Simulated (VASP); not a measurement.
# YTe in VASP: notebook, part 2 of 2

VASP 6.6.1. Earlier steps stand in the parts before.

### Step 5. Single point, PBEsol (40.45 Å³/atom)

This run uses another cell than the first one, of 40.45 Å³/atom.

File INCAR:

```
PREC     = Accurate       # precision mode
ENCUT    = 520            # plane-wave cutoff, eV
EDIFF    = 1E-7           # SCF threshold, eV
ISMEAR   = 0              # smearing method
SIGMA    = 0.05           # smearing width, eV
LREAL    = F              # projectors in reciprocal space
LASPH    = T              # aspherical terms in the spheres
NELM     = 80             # most SCF steps
ALGO     = Normal         # electronic algorithm
ISIF     = 2              # what is computed and relaxed
LWAVE    = F              # write WAVECAR
LCHARG   = F              # write CHGCAR
GGA      = PS             # functional
NBANDS   = 16             # bands
```

File KPOINTS:

```
regular mesh
0
Gamma
  8 8 8
```

File POSCAR:

```
YTe
1.0
    0.0000000000      3.4326989529      3.4326989529
    3.4326989529      0.0000000000      3.4326989529
    3.4326989529      3.4326989529      0.0000000000
Y Te
1 1
Direct
    0.0000000000      0.0000000000      0.0000000000
    0.2500000000      0.2500000000      0.2500000000
```

Potentials or basis: VASP PAW PBE potentials, release 64 (Y_sv, Te).

Launch:

```sh
> cat potpaw_PBE.64/Y_sv/POTCAR potpaw_PBE.64/Te/POTCAR > POTCAR
> mpirun -np 1 vasp_std > vasp.out
```

OUTCAR:

```text
PREC = Accurate
   ENCUT = 520
   EDIFF = 1E-7
   ISMEAR = 0
   LREAL = F
   LASPH = T
   NELM = 80
   ISIF = 2
   GGA = PS

 ion  position               nearest neighbor table
   1  0.000  0.000  0.000-   2 2.97   2 2.97   2 2.97   2 2.97
   2  0.250  0.250  0.250-   1 2.97   1 2.97   1 2.97   1 2.97

  LATTYP: Found a face centered cubic cell.
 ALAT       =     6.8653979058

  Lattice vectors:

 A1 = (   0.0000000000,   3.4326989529,   3.4326989529)
 A2 = (   3.4326989529,   0.0000000000,   3.4326989529)
 A3 = (   3.4326989529,   3.4326989529,   0.0000000000)

Analysis of symmetry for initial positions (statically):
=====================================================================
 Subroutine PRICEL returns:
 Original cell was already a primitive cell.

 Routine SETGRP: Setting up the symmetry group for a
 face centered cubic supercell.

 Subroutine GETGRP returns: Found 24 space group operations
 (whereof 24 operations were pure point group operations)
 out of a pool of 48 trial point group operations.

The static configuration has the point symmetry T_d .

Analysis of symmetry for dynamics (positions and initial velocities):
=====================================================================
 Subroutine PRICEL returns:
 Original cell was already a primitive cell.

 Routine SETGRP: Setting up the symmetry group for a
 face centered cubic supercell.

 Subroutine GETGRP returns: Found 24 space group operations
 (whereof 24 operations were pure point group operations)
 out of a pool of 48 trial point group operations.

The dynamic configuration has the point symmetry T_d .

 Subroutine INISYM returns: Found 24 space group operations
 (whereof 24 operations are pure point group operations),
 and found     1 'primitive' translations

----------------------------------------------------------------------------------------

                                     Primitive cell

  volume of cell :      80.8979

  direct lattice vectors                    reciprocal lattice vectors
     0.000000000  3.432698953  3.432698953    -0.145657981  0.145657981  0.145657981
     3.432698953  0.000000000  3.432698953     0.145657981 -0.145657981  0.145657981
     3.432698953  3.432698953  0.000000000     0.145657981  0.145657981 -0.145657981

  length of vectors
     4.854569415  4.854569415  4.854569415     0.252287024  0.252287024  0.252287024

  position of ions in fractional coordinates (direct lattice)
     0.000000000  0.000000000  0.000000000
     0.250000000  0.250000000  0.250000000

  ion indices of the primitive-cell ions
   primitive index   ion index
                 1           1
                 2           2

----------------------------------------------------------------------------------------

 KPOINTS: regular mesh

Automatic generation of k-mesh.
 Grid dimensions read from file:
 generate k-points for:    8    8    8

 Generating k-lattice:

  Cartesian coordinates                     Fractional coordinates (reciprocal lattice)
    -0.018207248  0.018207248  0.018207248     0.125000000  0.000000000  0.000000000
     0.018207248 -0.018207248  0.018207248     0.000000000  0.125000000  0.000000000
     0.018207248  0.018207248 -0.018207248     0.000000000  0.000000000  0.125000000

  Length of vectors
     0.031535878  0.031535878  0.031535878

  Shift w.r.t. Gamma in fractional coordinates (k-lattice)
     0.000000000  0.000000000  0.000000000

 Subroutine IBZKPT returns following result:
 ===========================================

 Found     29 irreducible k-points:

 Following reciprocal coordinates:
            Coordinates               Weight
  0.000000  0.000000  0.000000      1.000000
  0.125000  0.000000  0.000000      8.000000
  0.250000  0.000000  0.000000      8.000000
  0.375000  0.000000  0.000000      8.000000
  0.500000  0.000000  0.000000      4.000000
  0.125000  0.125000  0.000000      6.000000
[... 16 lines left out ...]
  0.500000  0.250000  0.125000     48.000000
 -0.375000  0.250000  0.125000     24.000000
 [... further k-points ...]
   k-points           NKPTS =     29   k-points in BZ     NKDIM =     29   number of bands    NBANDS=     16
   number of dos      NEDOS =    301   number of ions     NIONS =      2
   total plane-waves  NPLWV =  46656
   dimension x,y,z NGX =    36 NGY =   36 NGZ =   36
   dimension x,y,z NGXF=    72 NGYF=   72 NGZF=   72
   ions per type =               1   1
   NGX,Y,Z   is equivalent  to a cutoff of  12.33, 12.33, 12.33 a.u.
   NGXF,Y,Z  is equivalent  to a cutoff of  24.66, 24.66, 24.66 a.u.
 SYSTEM =  unknown system
   PREC   = accura    normal or accurate (medium, high low for compatibility)
   ISTART =      0    job   : 0-new  1-cont  2-samecut
   ICHARG =      2    charge: 1-file 2-atom 10-const
   ISPIN  =      1    spin polarized calculation?
   LNONCOLLINEAR =      F non collinear calculations
   LSORBIT =      F    spin-orbit coupling
   LASPH  =      T    aspherical Exc in radial PAW
   ENCUT  =  520.0 eV  38.22 Ry    6.18 a.u.   9.03  9.03  9.03*2*pi/ulx,y,z
   NELM   =     80;   NELMIN=  2; NELMDL= -5     # of ELM steps
   EDIFF  = 0.1E-06   stopping-criterion for ELM
   LREAL  =      F    real-space projection
   EDIFFG = 0.1E-05   stopping-criterion for IOM
   NSW    =      0    number of steps for IOM
   IBRION =     -1    ionic relax: 0-MD 1-quasi-New 2-CG
   NFREE  =      0    steps in history (QN), initial steepest desc. (CG)
   ISIF   =      2    stress and relaxation
   ISYM   =      2    0-nonsym 1-usesym 2-fastsym
   POTIM  = 0.5000    time-step for ionic-motion
   TEBEG  =    0.0;   TEEND  =   0.0 temperature during run
   PSTRESS=    0.0 pullay stress
   NELECT =      17.0000    total number of electrons
   NUPDOWN=      -1.0000    fix difference up-down
   EMIN   =  10.00;   EMAX   =-10.00  energy-range for DOS
   EFERMI =   0.00;   METHOD = LEGACY
   ISMEAR =     0;   SIGMA  =   0.05  broadening in eV -4-tet -1-fermi 0-gaus
   EFERMI_NEDOS =   21; number of points for ismear=-14 and -15
   IALGO  =     38    algorithm
   IMIX   =      4    mixing-type and parameters
     AMIX     =   0.40;   BMIX     =  1.00
     AMIX_MAG =   1.60;   BMIX_MAG =  1.00
  volume/ion in A,a.u.               =      40.45       272.96
  Fermi-wavevector in a.u.,A,eV,Ry     =   0.973297  1.839265 12.888897  0.947307
  Thomas-Fermi vector in A             =   2.103665
   LORBIT       =      0    0 simple, 1 ext, 2 COOP (PROOUT), +10 PAW based schemes
   GGA     = PS    functional components
   LHFCALC =     F    Hartree Fock is set to
   AEXX    =    0.0000 exact exchange contribution
   IVDW    =     0    specifies the selected vdW correction
   LEPSILON=     F    determine dielectric tensor
   LRPA    =     F    only Hartree local field effects (RPA)
 non-spin polarized calculation
 Gauss-broadening in eV      SIGMA  =   0.05
  energy-cutoff  :      520.00
  volume of cell :       80.90
 maximum number of plane-waves:      2204
   NGX = 17   NGY = 17   NGZ = 17

 number of electron      17.0000001 magnetization

 Free energy of the ion-electron system (eV)
  ---------------------------------------------------
  ext. energy  EPLUGINS =         0.00000000
  ---------------------------------------------------
  free energy    TOTEN  =       -12.03582203 eV

  energy without entropy =      -12.03458296  energy(sigma->0) =      -12.03520250

 E-fermi :   3.8853     XC(G=0):  -8.3501

 val. band max:        3.8621760910   @ k =  -0.3750   0.2500   0.1250
 cond. band min:       3.9781820816   @ k =   0.3750   0.2500   0.1250
 fundamental gap:      0.1160059906
 Fermi energy:         3.8852883042

 k-point     1 :       0.0000    0.0000    0.0000
  band No.  band energies     occupation
      1     -40.0984      2.00000
      2     -20.1095      2.00000
      3     -20.1095      2.00000
      4     -20.1095      2.00000
      5      -8.4431      2.00000
      6       0.1982      2.00000
[... 8 lines left out ...]
     15       8.8560      0.00000
     16       8.8560      0.00000

 k-point     2 :       0.1250    0.0000    0.0000
  band No.  band energies     occupation
      1     -40.0982      2.00000
      2     -20.1162      2.00000
      3     -20.1104      2.00000
      4     -20.1104      2.00000
      5      -8.3906      2.00000
      6      -0.0221      2.00000
[... 8 lines left out ...]
     15       8.3654      0.00000
     16       8.8994      0.00000
[... 387 lines left out ...]
      5      -8.0579      2.00000
      6      -0.5822      2.00000
[... 8 lines left out ...]
     15       8.7207      0.00000
     16       9.4533      0.00000

 k-point    24 :      -0.3750    0.2500    0.1250
  band No.  band energies     occupation
      1     -40.0967      2.00000
      2     -20.1521      2.00000
      3     -20.1248      2.00000
      4     -20.1186      2.00000
      5      -8.0133      2.00000
      6      -0.5565      2.00000
[... 8 lines left out ...]
     15       9.4208      0.00000
     16       9.5828      0.00000

 [... further k-points ...]
[... 5 lines left out ...]
  --------------------------------------------------------------------------------------
  -------------------------------------------------------------------------------------
  Total       -0.7889268     -0.7889268     -0.7889268      0.0000000      0.0000000      0.0000000
  in kB      -15.6246450    -15.6246450    -15.6246450      0.0000000      0.0000000      0.0000000
  external PRESSURE =     -15.6246450 kB  Pullay stress =       0.0000000 kB

 VOLUME and BASIS-vectors are now :
 -----------------------------------------------------------------------------
  energy-cutoff  :      520.00
  volume of cell :       80.90
      direct lattice vectors                 reciprocal lattice vectors
     0.000000000  3.432698953  3.432698953    -0.145657981  0.145657981  0.145657981
     3.432698953  0.000000000  3.432698953     0.145657981 -0.145657981  0.145657981
     3.432698953  3.432698953  0.000000000     0.145657981  0.145657981 -0.145657981

 POSITION                                       TOTAL-FORCE (eV/Angst)
 -----------------------------------------------------------------------------------
      0.00000      0.00000      0.00000        -0.000000     -0.000000      0.000000
      1.71635      1.71635      1.71635         0.000000      0.000000     -0.000000
 -----------------------------------------------------------------------------------
    total drift:                                0.000000      0.000000      0.000000

  FREE ENERGIE OF THE ION-ELECTRON SYSTEM (eV)
  ---------------------------------------------------
  free  energy   TOTEN  =       -12.0358220334 eV

  energy  without entropy=      -12.0345829615  energy(sigma->0) =      -12.03520250
```

It used 66 s of CPU time on 1 thread of AMD EPYC 7R13 Processor (Zen 3), on a shared host.

Results:

| Item | Value |
| --- | --- |
| Free energy | -12.0358 eV |
| Pressure | -1.6 GPa |
| Band gap on the k mesh | zero (an odd number of electrons rules out a gap without spin polarisation) |

Caveat: the PAW data sets were made with another functional, which shifts forces and pressure a little; spin-orbit coupling is left out, which moves the levels of the heavy elements.

### Step 6. Single point, PBEsol

This run uses another cell than the first one, of 39.28 Å³/atom.

File INCAR:

```
PREC = Accurate ; ENCUT = 520
EDIFF = 1E-7 ; ISMEAR = 0
SIGMA = 0.05 ; LREAL = False
LASPH = True ; NELM = 100
ALGO = Normal ; ISIF = 2
LWAVE = False ; LCHARG = False
GGA = PS ; NBANDS = 16
```

KPOINTS is that of step 5.

File POSCAR:

```
YTe
1.0
    0.0000000000      3.3881134005      3.3881134005
    3.4219945345      0.0000000000      3.3881134005
    3.4219945345      3.3881134005      0.0000000000
Y Te
1 1
Direct
    0.0000000000      0.0000000000      0.0000000000
    0.2500000000      0.2500000000      0.2500000000
```

Potentials or basis: VASP PAW PBE potentials, release 64 (Y_sv, Te).

Launch:

```sh
> cat potpaw_PBE.64/Y_sv/POTCAR potpaw_PBE.64/Te/POTCAR > POTCAR
> mpirun -np 1 vasp_std > vasp.out
```

It used 190 s of CPU time on 1 thread of AMD EPYC 7R13 Processor (Zen 3), with other jobs on the host.

Results (log left out):

```yaml
Free_energy: -12.0501 eV
Pressure: -0.4 GPa
Band_gap_on_the_k_mesh: zero (an odd number of electrons rules out a gap without spin polarisation)
```

Stress tensor (GPa, compression positive):
```
-0.51  0.00  0.00
 0.00 -0.36  0.00
 0.00  0.00 -0.36
```

Levels at points of the mesh, in eV from the Fermi level:
```
           k point  band 6  band 7  band 8  band 9  band 10  band 11  band 12  band 13
(0.00, 0.00, 0.00)   -3.74   -3.72   -3.72    0.01     0.78     0.83     3.72     3.78
(0.50, 0.00, 0.00)   -4.70   -3.55   -3.52    0.72     1.02     1.02     2.14     2.23
(0.50, 0.50, 0.00)   -4.88   -3.34   -3.33   -0.68     0.55     1.56     1.64     1.64
(0.00, 0.50, 0.50)   -4.90   -3.31   -3.31   -0.70     0.54     1.57     1.63     1.63
```

Caveat: the PAW data sets were made with another functional, which shifts forces and pressure a little; spin-orbit coupling is left out, which moves the levels of the heavy elements.

### Step 7. The runs side by side

```csv
cell,gap on the mesh (eV),pressure (GPa)
"a = 4.727 Å, angles 60.0°, 2 atoms",none,1.9
"a = 4.759 Å, angles 60.0°, 2 atoms",none,0.9
"a = 4.823 Å, angles 60.0°, 2 atoms",none,-0.8
"a = 4.855 Å, angles 60.0°, 2 atoms",none,-1.6
"a = 4.792, b = 4.816, c = 4.816 Å, angles 59.7, 60.2, 60.2°, 2 atoms",none,-0.4
```

Alike in all rows: task single point; level PBEsol; potentials or basis VASP PAW PBE potentials, release 64 (Y_sv, Te); no spin polarisation; k mesh 8 × 8 × 8; cutoff (eV) 520; smearing gaussian 0.05 eV.

Caveats: the PAW data sets were made with another functional, which shifts forces and pressure a little; spin-orbit coupling is left out, which moves the levels of the heavy elements.

Total energies depend on the potentials used, so only differences within one code and one set of settings carry meaning.
